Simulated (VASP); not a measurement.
Data:

```xyz
2
Lattice="0.0000 2.2232 2.2232 2.2232 0.0000 2.2232 2.2232 2.2232 0.0000" Properties=species:S:1:pos:R:3 pbc="T T T"
Ta     0.0000     0.0000     0.0000
C      2.2232     2.2232     2.2232
```

These are SCAN meta-GGA, VASP's PBE PAW potentials (set 64) (plane waves; VASP) values and carry that method's errors. Numerical set-up: 520 eV cut-off, 16×16×16 Γ-centred mesh, tetrahedra with Blöchl corrections, potentials Ta_pv C.

Unless said otherwise, spin-orbit coupling is left out, though it shifts the bands of the heavy elements here.

### Question
Estimate the energy per atom (σ→0), band gap (over mesh and band path) with the smallest direct gap where there is one.

### Answer

| Item | Value |
|---|---|
| band gap (over mesh and band path) | none (metal, semimetal or under 0.01 eV) |
| energy per atom (σ→0) | -38.935 eV/atom |

The absolute energy has meaning only against runs of the same code, potentials and settings.

The compound is TaC in the rock salt structure. It was relaxed first. The electron count is odd and the run is not spin-polarised, which forces a metal.
